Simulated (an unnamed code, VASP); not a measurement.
## Cross-check of Ga7As7H18 (GaAs wire along [111], 14 atoms a period, H-terminated) between VASP and the unnamed code

Wanted: the spread between two codes on one cell, functional and k mesh. The cell is taken from a series of runs on this material, whose earlier steps may have relaxed, scaled, displaced or heated it; both programs get it as it stands.

Method: plane waves, with VASP 6.6.1 beside it; PBE, in the unnamed code.

## 1. Set-up

The cell holds 32 atoms: 7 Ga, 7 As and 18 H. Its edges and angles: a = 13.446 Å, b = 14.446 Å, c = 9.959 Å, α = 90.0°, β = 90.0°, γ = 90.0°. Vacuum lies along a and b. The structure's axis is c.

## 2. VASP: single point, PBE

With cell and atoms fixed, the geometry can't cause a difference; cores, projectors, grids and the points listed under the comparison can.

Lines of VASP's logs that name or quote its potential files are left out.

INCAR

```
SYSTEM = Ga7As7H18
PREC = Accurate
ENCUT = 400
EDIFF = 1E-06
NELM = 120
ISMEAR = -1
SIGMA = 0.05
LREAL = Auto
ALGO = Normal
GGA = PE
NBANDS = 96
LORBIT = 11
LWAVE = .FALSE.
LCHARG = .FALSE.
ISIF = 2
LASPH = .TRUE.
GGA_COMPAT = .FALSE.
EFERMI = MIDGAP
KPAR = 4
```

POSCAR

```
Ga7As7H18
1.0
   13.4460000000      0.0000000000      0.0000000000
    0.0000000000     14.4460000000      0.0000000000
    0.0000000000      0.0000000000      9.9590807028
Ga As H
7 7 18
Direct
    0.3415729640      0.4157771630      0.9879513120
    0.5000000000      0.6712755750      0.9879431900
    0.3444841190      0.5845866470      0.3226759180
    0.5000000000      0.3338360950      0.3227078870
    0.6555158810      0.5845866470      0.3226759180
    0.5000000000      0.5010143580      0.6992739190
    0.6584270360      0.4157771630      0.9879513120
    0.3557983890      0.4234931450      0.2423223980
    0.5000000000      0.6559983710      0.2423029120
    0.6442016110      0.4234931450      0.2423223980
    0.3589353020      0.5768199800      0.5768405280
    0.5000000000      0.3493780460      0.5768548130
    0.6410646980      0.5768199800      0.5768405280
    0.5000000000      0.5009555410      0.9401422330
    0.2463244260      0.6372595990      0.2886459120
    0.5000000000      0.2283561980      0.2886665270
    0.7536755740      0.6372595990      0.2886459120
    0.2662632460      0.3753891630      0.3051634270
    0.5000000000      0.7522259840      0.3051148450
    0.7337367540      0.3753891630      0.3051634270
    0.2646462290      0.5368387150      0.6376754340
    0.3489893060      0.6728170160      0.6376608590
    0.4156558600      0.2933545860      0.6376733450
    0.5843441400      0.2933545860      0.6376733450
    0.6510106940      0.6728170160      0.6376608590
    0.7353537710      0.5368387150      0.6376754340
    0.2501339890      0.4769279740      0.9479768010
    0.3528386420      0.3114689080      0.9480871940
    0.3973371190      0.7143260920      0.9479719830
    0.6026628810      0.7143260920      0.9479719830
    0.6471613580      0.3114689080      0.9480871940
    0.7498660110      0.4769279740      0.9479768010
```

KPOINTS

```
Automatic mesh
0
Gamma
1 1 9
0 0 0
```

The projector-augmented-wave data sets are Ga_d, As and H (PBE family, release 64).

Launch:

```console
> mpirun -np 4 vasp_std
```

Numbers of over 12 decimals in the logs are rounded to 6 here.

Output:

```text
[banner, memory and clock lines left out]
running    4 mpi-ranks, on    1 nodes
[...]
LDA part: xc-table for (Slater+PW92), standard interpolation
 POSCAR, INCAR and KPOINTS ok, starting setup
[...]
entering main loop
       N       E                     dE             d eps       ncg     rms          rms(c)
DAV:   1     0.833093264651E+03    0.83309E+03   -0.48984E+04  1184   0.976E+02
DAV:   2    -0.284577651651E+01   -0.83594E+03   -0.80677E+03  1320   0.244E+02
DAV:   3    -0.112006763409E+03   -0.10916E+03   -0.10848E+03  1232   0.925E+01
DAV:   4    -0.118328883323E+03   -0.63221E+01   -0.63065E+01  1312   0.255E+01
[...]
DAV:  23    -0.112611456682E+03   -0.37147E-05   -0.24730E-07   792   0.369E-03    0.220E-04
DAV:  24    -0.112611457981E+03   -0.12999E-05   -0.11399E-07   792   0.245E-03    0.135E-04
DAV:  25    -0.112611458837E+03   -0.85605E-06   -0.97694E-08   744   0.195E-03
   1 F= -.11261146E+03 E0= -.11261146E+03  d E =-.212084E-13
```

From OUTCAR (step 2):

```text
  Total       -0.7253917     -0.7360236     -0.8655627      0.0000000      0.0031759      0.0000000
  in kB       -0.6007907     -0.6095963     -0.7168844      0.0000000      0.0026304      0.0000000
  external PRESSURE =      -0.6424238 kB  Pullay stress =       0.0000000 kB

 POSITION                                       TOTAL-FORCE (eV/Angst)
 -----------------------------------------------------------------------------------
      4.59279      6.00632      9.83909        -0.027231     -0.017409     -0.006339
      6.72300      9.69725      9.83901         0.000000      0.027944     -0.006325
      4.63193      8.44494      3.21356        -0.012525      0.009675     -0.002971
      6.72300      4.82260      3.21387         0.000000     -0.011943     -0.001951
      8.81407      8.44494      3.21356         0.012525      0.009675     -0.002971
      6.72300      7.23765      6.96413         0.000000      0.001631     -0.026873
      8.85321      6.00632      9.83909         0.027231     -0.017409     -0.006339
      4.78407      6.11778      2.41331         0.060684      0.036195     -0.037245
      6.72300      9.47655      2.41311         0.000000     -0.068450     -0.027916
      8.66193      6.11778      2.41331        -0.060684      0.036195     -0.037245
      4.82624      8.33274      5.74480         0.081012     -0.050702     -0.068807
      6.72300      5.04712      5.74494         0.000000      0.094732     -0.077675
      8.61976      8.33274      5.74480        -0.081012     -0.050702     -0.068807
      6.72300      7.23680      9.36295         0.000000      0.009956      0.022430
[...]
-----------------------------------------------------------------------------------
    total drift:                               -0.000000      0.015348     -0.023910

  FREE ENERGIE OF THE ION-ELECTRON SYSTEM (eV)
  ---------------------------------------------------
  free  energy   TOTEN  =      -112.6114588374 eV

  energy  without entropy=     -112.6114588374  energy(sigma->0) =     -112.61145884

[... 3 further parts left out ...]
[key lines of the parts left out:]
E-fermi :  -2.6503
```

The gap is read on the k-mesh alone, so it is an upper bound where the band edges lie off the mesh.

## 3. The unnamed code: single point, PBE

The unnamed code runs on its PAW soft_1 files.

The same cell, functional, mesh and smearing now go to the unnamed code, which takes its cutoff from its data sets.

input.yaml

```yaml
crystal:
  lattice:
    - [13.446, 0.0, 0.0]
    - [0.0, 14.446, 0.0]
    - [0.0, 0.0, 9.9590807028]
  atoms:
    - { symbol: Ga, position: [0.341572964, 0.415777163, 0.987951312] }
    - { symbol: Ga, position: [0.5, 0.671275575, 0.98794319] }
    - { symbol: As, position: [0.355798389, 0.423493145, 0.242322398] }
    - { symbol: As, position: [0.5, 0.655998371, 0.242302912] }
    - { symbol: As, position: [0.644201611, 0.423493145, 0.242322398] }
    - { symbol: H, position: [0.246324426, 0.637259599, 0.288645912] }
    - { symbol: H, position: [0.5, 0.228356198, 0.288666527] }
    - { symbol: H, position: [0.753675574, 0.637259599, 0.288645912] }
    - { symbol: H, position: [0.266263246, 0.375389163, 0.305163427] }
    - { symbol: H, position: [0.5, 0.752225984, 0.305114845] }
    - { symbol: H, position: [0.733736754, 0.375389163, 0.305163427] }
    - { symbol: Ga, position: [0.344484119, 0.584586647, 0.322675918] }
    - { symbol: Ga, position: [0.5, 0.333836095, 0.322707887] }
    - { symbol: Ga, position: [0.655515881, 0.584586647, 0.322675918] }
    - { symbol: As, position: [0.358935302, 0.57681998, 0.576840528] }
    - { symbol: As, position: [0.5, 0.349378046, 0.576854813] }
    - { symbol: As, position: [0.641064698, 0.57681998, 0.576840528] }
    - { symbol: H, position: [0.264646229, 0.536838715, 0.637675434] }
    - { symbol: H, position: [0.348989306, 0.672817016, 0.637660859] }
    - { symbol: H, position: [0.41565586, 0.293354586, 0.637673345] }
    - { symbol: H, position: [0.58434414, 0.293354586, 0.637673345] }
    - { symbol: H, position: [0.651010694, 0.672817016, 0.637660859] }
    - { symbol: H, position: [0.735353771, 0.536838715, 0.637675434] }
    - { symbol: Ga, position: [0.5, 0.501014358, 0.699273919] }
    - { symbol: As, position: [0.5, 0.500955541, 0.940142233] }
    - { symbol: H, position: [0.250133989, 0.476927974, 0.947976801] }
    - { symbol: H, position: [0.352838642, 0.311468908, 0.948087194] }
    - { symbol: H, position: [0.397337119, 0.714326092, 0.947971983] }
    - { symbol: H, position: [0.602662881, 0.714326092, 0.947971983] }
    - { symbol: H, position: [0.647161358, 0.311468908, 0.948087194] }
    - { symbol: H, position: [0.749866011, 0.476927974, 0.947976801] }
    - { symbol: Ga, position: [0.658427036, 0.415777163, 0.987951312] }
kpoints:
  mp_grid: { grid: [1, 1, 9] }
  band_path: { path: ["Γ", Z], npoints: 90 }
scf:
  occupations: { method: fermi_dirac, width: 0.05 }
hamiltonian:
  xc: pbe
  pseudopotentials: { kind: paw, paw: { folder: soft_1 } }
output:
  dos: { e_range: [-5, 4] }
  write_potential: true
  write_density: true
  volumetric_format: npy
```

Launch:

```console
> dft run input.yaml --threads 4 --pin off --max-ram 16384MiB --backend cpu --events-out ev --progress --plain --runs-dir out
```

Output:

```text
Engine: dft, aarch64-unknown-linux-gnu
Pseudopotentials: kind: paw
Pseudopotential: Ga, paw, valence charge 13, recommended cutoff 420 eV (normal), soft_1/Ga.paw
Pseudopotential: As, paw, valence charge 15, recommended cutoff 420 eV (normal), soft_1/As.paw
Pseudopotential: H, paw, valence charge 1, recommended cutoff 420 eV (normal), soft_1/H.paw
Functional definition: PBE
  parameter kappa = 0.804
  parameter beta = 0.066725
  exchange = pbe_x(kappa = kappa, mu = beta*pi^2/3)
  correlation = pbe_c(beta = beta)
Crystal: 32 atoms, lattice volume = 1934.461 Å³
Basis set: ecut = 420 eV, 37761 PW (Γ)
Bands: 139, of which v1, the nominal top of the filled ones, is band 107 counted from 1 (106 counted from 0)
Symmetry: 2 space group operations
Space group: Pm (ITA 6), of the structure as read, at distance tolerance 1.2e-4 Å
k-points: 5 of 9 (time reversal used)
Non-local potential: Ga, projectors of the file, l = 0: 2, l = 1: 2, l = 2: 3, l = 3: 1
Non-local potential: As, projectors of the file, l = 0: 2, l = 1: 2, l = 2: 3, l = 3: 1
Non-local potential: H, projectors of the file, l = 0: 2, l = 1: 1
PAW form: soft (Blöchl's): semilocal exchange-correlation on the pseudo side does not see the compensation charge
PAW one-centre angular grid: Ga, 590 points (default); XC on 64 Gauss nodes
PAW one-centre angular grid: As, 590 points (default); XC on 64 Gauss nodes
PAW one-centre angular grid: H, 110 points (default); XC on 64 Gauss nodes
Initial density: superposition of atomic densities (neutral atoms: chi_scale 0, normalization atom)
Initial wavefunctions: pseudopotential atomic-orbital guess
Functional: x = pbe(κ = 0.804, μ = 0.219515), c = pbe(β = 0.066725)
SCF iter   1: F=—  HF=-60764.119873 eV  |F-HF|=—  |Δ(HF+E_count)|=         —  Δρ=3.07e-2  dr2=1.70e1  ethr=3.10e-3  ⟨swp⟩=7.0  Hψ=3099  notcnv=0  defer=3
preconditioner: auto → Resta (q_TF=auto, 1.890 Å⁻¹)  ε∞=1.5  [insulator: Δε(μ)=3.448 eV  Ē_g=13.900 eV  σ=0.050 eV  W_gap=1.00  n_scr=212 (ndim 8)  ℏωp=10.1 eV  f_vac=0.661  D(μ)=0.00/eV (n_scr^D=0)  ε∞_Penn≈1.5  vacuum switching on, ρ_ref=1.4e-2 e/Å³]
SCF iter   2: F=—  HF=-60759.511566 eV  |F-HF|=—  |Δ(HF+E_count)|=    4.61e0  Δρ=1.30e-2  dr2=3.00e0  ethr=3.10e-3  ⟨swp⟩=3.0  Hψ=999  notcnv=0  defer=135
SCF iter   3: F=—  HF=-60758.885000 eV  |F-HF|=—  |Δ(HF+E_count)|=   6.27e-1  Δρ=3.56e-3  dr2=5.47e-1  ethr=1.40e-3  ⟨swp⟩=3.2  Hψ=1161  notcnv=0  defer=138
SCF iter   4: F=—  HF=-60758.681590 eV  |F-HF|=—  |Δ(HF+E_count)|=   2.03e-1  Δρ=1.17e-3  dr2=1.67e-2  ethr=2.55e-4  ⟨swp⟩=3.4  Hψ=1018  notcnv=0  defer=138
SCF iter   5: F=—  HF=-60758.685397 eV  |F-HF|=—  |Δ(HF+E_count)|=   3.81e-3  Δρ=3.72e-4  dr2=2.54e-3  ethr=7.81e-6  ⟨swp⟩=2.0  Hψ=1124  notcnv=0  defer=138
SCF iter   6: F=—  HF=-60758.685444 eV  |F-HF|=—  |Δ(HF+E_count)|=   4.72e-5  Δρ=1.17e-4  dr2=3.07e-4  ethr=1.19e-6  ⟨swp⟩=2.0  Hψ=932  notcnv=0  defer=138
SCF iter   7: F=—  HF=-60758.685541 eV  |F-HF|=—  |Δ(HF+E_count)|=   9.70e-5  Δρ=3.92e-5  dr2=2.71e-5  ethr=1.44e-7  ⟨swp⟩=2.0  Hψ=817  notcnv=0  defer=138
SCF iter   8: F=—  HF=-60758.685471 eV  |F-HF|=—  |Δ(HF+E_count)|=   7.01e-5  Δρ=1.19e-5  dr2=1.96e-6  ethr=1.27e-8  ⟨swp⟩=2.0  Hψ=1044  notcnv=0  defer=138
SCF iter   9: F=—  HF=-60758.685473 eV  |F-HF|=—  |Δ(HF+E_count)|=   2.25e-6  Δρ=3.98e-6  dr2=3.19e-7  ethr=9.18e-10  ⟨swp⟩=2.0  Hψ=1044  notcnv=0  defer=138
SCF iter  10: F=-60758.685474 eV  HF=-60758.685474 eV  |F-HF|=1.34e-8  |Δ(HF+E_count)|=   2.62e-7  Δρ=1.34e-6  dr2=3.87e-8  ethr=4.67e-11  ⟨swp⟩=15.6  Hψ=3987  notcnv=0
SCF 1 converged in 10 iterations: F = -60758.685474 eV  dr2 = 3.87e-8
  greatest PAW one-centre occupation: 0.999 electrons in one spin orbital (limit 2), on the As atom at site 14 (counted from 0), in its partial waves of l = 2
NSCF: frozen V_eff on 91 k-points
WARN: The output density's exchange-correlation potential varies sharply where the density is thin. Do not read a vacuum level from v_tot or v_xc, or from such a field of the output density. On a cell that repeats whose density bears no net charge and no dipole along the vacuum's axis use v_es (v_loc + v_h of the components); under efield.dipole_correction with no amplitude use v_es + v_field, which holds any externa [...]
SCF converged after 10 iterations
Free energy (F): -60758.685474 eV
Harris-Foulkes:  -60758.685474 eV  (|F-HF|=1.34e-8)
Internal energy: -60758.685474 eV  (E = F + TS)
E sigma→0 (E₀):  -60758.685474 eV
Fermi energy:    -2.000904 eV
--- Per-component energies (eV) ---
  E_band       = -4398.990402
  E_kinetic    = 1690.502206
  E_local      = -91204.947259  (includes V_loc(G=0)·N_el)
  E_nonlocal   = -3390.828382
  E_hartree    = 46628.605520
  E_xc         = -1086.343729
  E_vxc        = -1100.793899  (∫ρ·V_xc dr)
  E_paw        = -28045.884629  (= ΣΔE_a)
  E_vpaw       = -3650.113938  (= ΣTr[D̂ρ^β])
  E_aug_tail   = -0.018281  (compensation charges beyond the density's cutoff)
  E_ewald      = 14650.229080
  E_smearing   = -0.000000  (= −TS)
  E_closure    = 0.000000  (closes the sum)
  Σ components = -60758.685474   (vs F -60758.685474, Δ=0.00e0)
--- Band table (eV; the first three rows and the last of 5) ---
  k-point 0: bands = [... 103 lower, -4.1922, -3.8242, -3.8237, -3.6096, -0.2660, 0.1868, 0.1893, 0.2436, ... 28 higher]
  k-point 1: bands = [... 103 lower, -4.1635, -3.8219, -3.8214, -3.6494, -0.2828, 0.0706, 0.0751, 0.3956, ... 28 higher]
  k-point 2: bands = [... 103 lower, -4.1114, -3.8149, -3.8144, -3.7669, -0.3177, -0.0133, -0.0087, 0.3436, ... 28 higher]
  k-point 4: bands = [... 103 lower, -4.0565, -4.0563, -3.7970, -3.7965, -0.3469, -0.0453, -0.0404, 0.0195, ... 28 higher]
```

It took 12 min on 4 threads of Arm Neoverse V1, shared host; peak memory 13 GiB.

## 4. Comparison

Known differences besides the potentials themselves: the data sets hold 214 valence electrons in the unnamed code (on its PAW soft_1 files) and 144 in VASP; the cutoff is 420 eV in the unnamed code and 400 eV in VASP (PREC = Accurate, projectors in real space). Total energies have different zeros and are not compared.

The two programs side by side:

| quantity | unnamed code | VASP | difference |
| --- | --- | --- | --- |
| gap on the k mesh (eV) | 3.263 | 3.259 | +0.003 |

A gap on the mesh is an upper bound, since the band edges may lie between its points.

## 5. What came out

```yaml
difference_in_gap_on_the_k_mesh_single_point_pbe: 0.0033 eV
```

The difference in gap on the k mesh is 0.0033 eV (single point, PBE), within the 0.08 eV picked in this series as the mark of a large difference. The data sets hold unlike numbers of valence electrons (214 in the unnamed code and 144 in VASP), so part of the differences may come from the potentials. Such differences can come from data sets, numerical settings and the points named under the comparisons, not from the functional's error against experiment.

[Lines on the potential files, build, host, timing and source positions are cut from VASP's logs without a mark.]

[Logs are printed without paths, hosts, clocks, repeated set-up lines and the standing remarks that a program may print on its own settings, such as how far it seeks lower states.]

[Hosts, paths, dates, database ids (printed as entryN), source tags and the programs' standing remarks are cut or masked in the printed files.]

[VASP runs that did not converge can be left out without a line of their own.]
